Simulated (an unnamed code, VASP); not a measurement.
# Cross-check of SnH2 between VASP and the unnamed code, part 2 of 2

One calculation is typed for both programs; each brings its own data sets. How far apart do they land? The cell is generated by rule, not measured, and may not be a known phase. The cell is taken from a series of runs on this material, whose earlier steps may have relaxed, scaled, displaced or heated it; both programs get it as it stands.

VASP 6.6.1 and the unnamed code.

So far. Step 5 (unnamed code: single point, PBE, pair 2): The run ends at a pressure of 0.43 GPa, with forces up to 0.25 eV/Å.

### Step 6. VASP: single point, PBE, pair 2

Level of this step: PBE; plane waves and PAW (Sn_d, H); invented cell (VASP).

The same cell, functional, mesh and smearing now go to VASP, with its own data sets.

INCAR reads:

```
SYSTEM = SnH2
PREC = Accurate
ENCUT = 500
EDIFF = 1E-06
NELM = 120
ISMEAR = 1
SIGMA = 0.2
LREAL = .FALSE.
ALGO = Normal
GGA = PE
NBANDS = 44
LORBIT = 11
LWAVE = .FALSE.
LCHARG = .FALSE.
ISIF = 2
LASPH = .TRUE.
GGA_COMPAT = .FALSE.
KPAR = 2
```

POSCAR reads:

```
SnH2
1.0
    4.8575969519      0.0000000000      3.6419952209
    4.8575969519      0.0000000000     -3.6419952209
    0.0000000000      4.8575969519      3.6419952209
Sn H
4 8
Direct
    0.0000302480      0.0000000000      0.9999697520
    0.4999697520      0.5000000000      0.0000302480
    0.2500000000      0.2499697520      0.4999697520
    0.7500000000      0.7500302480      0.5000302480
    0.0183409722      0.2918694869      0.3119345757
    0.4816590278      0.8302755480      0.3102104591
    0.9799349112      0.7081305131      0.6897895409
    0.5200650888      0.1697244521      0.6880654243
    0.5418694869      0.2700650888      0.1897895409
    0.0802755479      0.7299349112      0.1880654243
    0.9581305131      0.2316590278      0.8119345757
    0.4197244520      0.7683409722      0.8102104591
```

KPOINTS reads:

```
Automatic mesh
0
Gamma
8 8 8
0 0 0
```

The projector-augmented-wave data sets are Sn_d and H (PBE family, release 64).

Run with:

```bash
mpirun -np 2 vasp_std
```

Numbers of over 12 decimals in the logs are rounded to 6 here.

The log of the run:

```text
[... set-up lines as in an earlier step ...]
 entering main loop
       N       E                     dE             d eps       ncg     rms          rms(c)
DAV:   1     0.611595547503E+03    0.61160E+03   -0.29723E+04  5484   0.191E+03
DAV:   2     0.567133064410E+02   -0.55488E+03   -0.53496E+03  5200   0.536E+02
DAV:   3    -0.332608503869E+02   -0.89974E+02   -0.87108E+02  5988   0.183E+02
DAV:   4    -0.382909720879E+02   -0.50301E+01   -0.49679E+01  6128   0.456E+01
[...]
DAV:  12    -0.369382694122E+02    0.54276E-04   -0.13872E-04  5896   0.875E-02    0.134E-02
DAV:  13    -0.369382661705E+02    0.32417E-05   -0.37271E-05  6404   0.256E-02    0.357E-03
DAV:  14    -0.369382667809E+02   -0.61034E-06   -0.27718E-06  4668   0.856E-03
   1 F= -.36938267E+02 E0= -.36940338E+02  d E =0.621416E-02
```

OUTCAR, selected parts (step 6):

```text
  Total       -0.0276588     -0.0276588      0.9587724      0.0000000     -0.0000000      0.0000000
  in kB       -0.2578293     -0.2578293      8.9374535      0.0000000     -0.0000000      0.0000000
  external PRESSURE =       2.8072650 kB  Pullay stress =       0.0000000 kB

 POSITION                                       TOTAL-FORCE (eV/Angst)
 -----------------------------------------------------------------------------------
      0.00015      4.85745      3.64200         0.035576     -0.035576     -0.000000
      4.85745      0.00015     -0.00000        -0.035576      0.035576      0.000000
      2.42865      2.42865      1.82100        -0.035576     -0.035576     -0.000000
      7.28654      2.42895      1.82100         0.035576      0.035576      0.000000
      1.50688      1.51525      0.13987        -0.009004      0.011761      0.251084
      6.37285      1.50688     -0.13987         0.011761     -0.009004     -0.251084
      8.19994      3.35072      3.50212        -0.011761      0.009004     -0.251084
      3.35072      3.34234      3.78187         0.009004     -0.011761      0.251084
      3.94405      0.92192      1.68112         0.011761      0.009004     -0.251084
      3.93568      0.91355     -1.68112        -0.009004     -0.011761      0.251084
      5.77952      3.94405      5.60287         0.009004      0.011761      0.251084
      5.77114      3.93568      1.68112        -0.011761     -0.009004     -0.251084
 -----------------------------------------------------------------------------------
    total drift:                               -0.000000      0.000000     -0.000000

  FREE ENERGIE OF THE ION-ELECTRON SYSTEM (eV)
  ---------------------------------------------------
  free  energy   TOTEN  =       -36.9382667809 eV

  energy  without entropy=      -36.9444809370  energy(sigma->0) =      -36.94033817

[... 2 parts as in an earlier step ...]

[... 1 further part left out ...]
[key lines of the parts left out:]
E-fermi :   4.9405
```

The run ends at a pressure of 0.28 GPa, with forces up to 0.25 eV/Å.

### Step 7. Comparison

Compared:

```tsv
quantity	unnamed code	VASP	difference
pressure (GPa)	0.43	0.28	+0.15
```

Forces on 10 of the 12 atoms, those with the largest forces and the largest differences (eV/Å; atoms numbered as in POSCAR):

```tsv
atom	unnamed code x, y, z	VASP x, y, z
Sn1	0.038, -0.038, 0.000	0.036, -0.036, 0.000
Sn2	-0.038, 0.038, 0.000	-0.036, 0.036, 0.000
Sn3	-0.038, -0.038, 0.000	-0.036, -0.036, 0.000
H5	-0.008, 0.013, 0.253	-0.009, 0.012, 0.251
H6	0.013, -0.008, -0.253	0.012, -0.009, -0.251
H7	-0.013, 0.008, -0.253	-0.012, 0.009, -0.251
H8	0.008, -0.013, 0.253	0.009, -0.012, 0.251
H9	0.013, 0.008, -0.253	0.012, 0.009, -0.251
H10	-0.008, -0.013, 0.253	-0.009, -0.012, 0.251
H12	-0.013, -0.008, -0.253	-0.012, -0.009, -0.251
```

The forces differ by 1.8 meV/Å r.m.s., which is 1.5 % of the r.m.s. force of 0.120 eV/Å (both taken over all components).

### Step 8. VASP: single point, PBE, pair 3

A single point takes one fixed geometry, so differences don't come from the geometry; what else differs is listed under the comparison.

INCAR, as its differences from that of step 6:

```diff
@@ -17,2 +17,3 @@
 GGA_COMPAT = .FALSE.
+EFERMI = MIDGAP
 KPAR = 2
```

POSCAR reads:

```
SnH2
1.0
    4.8575969519      0.0000000000      3.6419952209
    4.8575969519      0.0000000000     -3.6419952209
    0.0000000000      4.8575969519      3.6419952209
Sn H
4 8
Direct
    0.0000972258      1.0000000000      0.9999027742
    0.4999027742      0.5000000000      0.0000972258
    0.2500000000      0.2499027742      0.4999027742
    0.7500000000      0.7500972258      0.5000972258
    0.0589531250      0.2493484907      0.3138434191
    0.4410468750      0.8727965442      0.3083016157
    0.9355050716      0.7506515093      0.6916983843
    0.5644949284      0.1272034558      0.6861565809
    0.4993484907      0.3144949284      0.1916983843
    0.1227965441      0.6855050716      0.1861565809
    0.0006515093      0.1910468750      0.8138434191
    0.3772034558      0.8089531250      0.8083016157
```

KPOINTS is that of step 6.

Run with:

```bash
mpirun -np 2 vasp_std
```

The log of the run:

```text
[... set-up lines as in an earlier step ...]
 entering main loop
       N       E                     dE             d eps       ncg     rms          rms(c)
DAV:   1     0.615989609606E+03    0.61599E+03   -0.29763E+04  5460   0.191E+03
DAV:   2     0.572106487409E+02   -0.55878E+03   -0.53850E+03  5192   0.535E+02
DAV:   3    -0.340259681002E+02   -0.91237E+02   -0.88341E+02  5876   0.184E+02
DAV:   4    -0.391603282968E+02   -0.51344E+01   -0.50915E+01  6148   0.466E+01
[...]
DAV:  12    -0.375975875560E+02    0.13981E-03   -0.29265E-04  6220   0.126E-01    0.162E-02
DAV:  13    -0.375975870710E+02    0.48502E-06   -0.65459E-05  6456   0.282E-02    0.355E-03
DAV:  14    -0.375975868718E+02    0.19918E-06   -0.19618E-06  4996   0.111E-02
   1 F= -.37597587E+02 E0= -.37599712E+02  d E =0.637489E-02
```

Hardware: 2 MPI ranks of AMD EPYC 7R43 (Zen 3), shared host.

From OUTCAR (step 8):

```text
  Total        1.4972648      1.4972648      7.5354479      0.0000000     -0.0000000      0.0000000
  in kB       13.9571544     13.9571544     70.2436919      0.0000000     -0.0000000      0.0000000
  external PRESSURE =      32.7193336 kB  Pullay stress =       0.0000000 kB

 POSITION                                       TOTAL-FORCE (eV/Angst)
 -----------------------------------------------------------------------------------
      0.00047      4.85712      3.64200        -0.265823      0.265823     -0.000000
      4.85712      0.00047      0.00000         0.265823     -0.265823     -0.000000
      2.42833      2.42833      1.82100         0.265823      0.265823     -0.000000
      7.28687      2.42927      1.82100        -0.265823     -0.265823     -0.000000
      1.49760      1.52452      0.44960        -0.234491     -0.090041      0.048423
      6.38212      1.49760     -0.44960        -0.090041     -0.234491     -0.048423
      8.19067      3.35999      3.19240         0.090041      0.234491     -0.048423
      3.35999      3.33307      4.09159         0.234491      0.090041      0.048423
      3.95332      0.93119      1.37140        -0.090041      0.234491     -0.048423
      3.92640      0.90427     -1.37140        -0.234491      0.090041      0.048423
      0.93119      3.95332      2.27059         0.234491     -0.090041      0.048423
      5.76187      3.92640      1.37140         0.090041     -0.234491     -0.048423
 -----------------------------------------------------------------------------------
    total drift:                                0.000000     -0.000000      0.000000

  FREE ENERGIE OF THE ION-ELECTRON SYSTEM (eV)
  ---------------------------------------------------
  free  energy   TOTEN  =       -37.5975868718 eV

  energy  without entropy=      -37.6039617648  energy(sigma->0) =      -37.59971184

[... 2 parts as in an earlier step ...]

[... 1 further part left out ...]
[key lines of the parts left out:]
E-fermi :   4.3806
```

The run ends at a pressure of 3.27 GPa, with forces up to 0.38 eV/Å.

### Step 9. The unnamed code: single point, PBE, pair 3

The same cell, functional, mesh and smearing now go to the unnamed code, which takes its cutoff from its data sets.

The cell is taken from a series of runs on this material, whose earlier steps may have relaxed, scaled, displaced or heated it; both programs get it as it stands.

input.yaml reads:

```yaml
crystal:
  lattice:
    - [4.8575969519, 0.0, 3.6419952209]
    - [4.8575969519, 0.0, -3.6419952209]
    - [0.0, 4.8575969519, 3.6419952209]
  atoms:
    - { symbol: Sn, position: [9.72258e-05, 0.0, -9.72258e-05] }
    - { symbol: Sn, position: [0.4999027742, 0.5, 9.72258e-05] }
    - { symbol: Sn, position: [0.25, 0.2499027742, 0.4999027742] }
    - { symbol: Sn, position: [0.75, 0.7500972258, 0.5000972258] }
    - { symbol: H, position: [0.058953125, 0.2493484907, 0.3138434191] }
    - { symbol: H, position: [0.441046875, 0.8727965442, 0.3083016157] }
    - { symbol: H, position: [-0.0644949284, 0.7506515093, 0.6916983843] }
    - { symbol: H, position: [0.5644949284, 0.1272034558, 0.6861565809] }
    - { symbol: H, position: [0.4993484907, 0.3144949284, 0.1916983843] }
    - { symbol: H, position: [0.1227965442, 0.6855050716, 0.1861565809] }
    - { symbol: H, position: [1.0006515093, 0.191046875, 0.8138434191] }
    - { symbol: H, position: [0.3772034558, 0.808953125, 0.8083016157] }
kpoints:
  mp_grid: { grid: [8, 8, 8] }
hamiltonian:
  xc: pbe
scf:
  occupations: { method: methfessel_paxton, width: 0.2 }
output:
  forces: true
  stress: true
  eigenvalues: true
```

Run with:

```bash
dft run input.yaml --threads 8 --pin off --max-ram 14336MiB --backend cpu --events-out ev --progress --plain --runs-dir out
```

The log of the run:

```text
[...]
Crystal: 12 atoms, lattice volume = 171.875 Å³
Basis set: ecut = 420 eV, 3329 PW (Γ), exchange–correlation on 90×90×90 points (8 copies of the dense FFT grid, shifted against one another)
Bands: 44, of which v1, the nominal top of the filled ones, is band 32 counted from 1 (31 counted from 0)
Symmetry: 8 space group operations
[...]
k-points: 59 of 512 (time reversal used)
[...]
k-point 0: bands = [... 28 lower, 2.6660, 2.6660, 4.0418, 5.1937, 7.4818, 7.6869, 8.9053, 9.1234, ... 7 higher]
  k-point 1: bands = [... 28 lower, 3.0728, 3.1700, 4.1182, 5.3429, 7.2348, 7.7753, 8.5850, 9.0787, ... 7 higher]
  k-point 2: bands = [... 28 lower, 3.7458, 3.9816, 4.3268, 5.7044, 6.9045, 7.5827, 8.0078, 8.9877, ... 7 higher]
  k-point 58: bands = [... 28 lower, 3.2046, 3.2046, 5.9961, 5.9961, 9.1674, 9.1674, 9.8802, 9.8802, ... 7 higher]
[key lines of the parts left out:]
SCF converged after 7 iterations
Free energy (F): -24218.969333 eV
Fermi energy:    6.432138 eV
P = ⅓ Tr σ = 3.4218 GPa (34.218 kbar)
```

The job ended after 8.4 s (8 threads of Arm Neoverse N1, shared host; peak memory 0.77 GiB).

The run ends at a pressure of 3.42 GPa, with forces up to 0.36 eV/Å.

### Step 10. Differences

Both answers:

```tsv
quantity	unnamed code	VASP	difference
pressure (GPa)	3.42	3.27	+0.15
gap on the k mesh (eV)	0.422	0.414	+0.008
```

Forces on 7 of the 12 atoms, those with the largest forces and the largest differences (eV/Å; atoms numbered as in POSCAR):

```tsv
atom	unnamed code x, y, z	VASP x, y, z
Sn1	-0.258, 0.258, 0.000	-0.266, 0.266, 0.000
Sn2	0.258, -0.258, 0.000	0.266, -0.266, 0.000
Sn3	0.258, 0.258, 0.000	0.266, 0.266, 0.000
Sn4	-0.258, -0.258, 0.000	-0.266, -0.266, 0.000
H5	-0.229, -0.087, 0.052	-0.234, -0.090, 0.048
H6	-0.087, -0.229, -0.052	-0.090, -0.234, -0.048
H7	0.087, 0.229, -0.052	0.090, 0.234, -0.048
```

The forces differ by 5.1 meV/Å r.m.s., which is 2.9 % of the r.m.s. force of 0.174 eV/Å (both taken over all components). A gap on the mesh is an upper bound, since the band edges may lie between its points.

### Step 11. What came out

| Quantity | Value |
| --- | --- |
| r.m.s. force difference (single point, PBE, pair 1) | 1.1 meV/Å |
| r.m.s. force difference (single point, PBE, pair 2) | 1.8 meV/Å |
| r.m.s. force difference (single point, PBE, pair 3) | 5.1 meV/Å |

The r.m.s. force difference is 5.1 meV/Å (single point, PBE, pair 3), within the 12 meV/Å picked in this series as the mark of a large difference. 5 further pairs of this series are not shown here. Such differences can come from data sets, numerical settings and the points named under the comparisons, not from the functional's error against experiment.

[Lines on the potential files, build, host, timing and source positions are cut from VASP's logs without a mark.]

[Logs are printed without paths, hosts, clocks, repeated set-up lines and the standing remarks that a program may print on its own settings, such as how far it seeks lower states.]

[Hosts, paths, dates, database ids (printed as entryN), source tags and the programs' standing remarks are cut or masked in the printed files.]

[VASP runs that did not converge can be left out without a line of their own.]
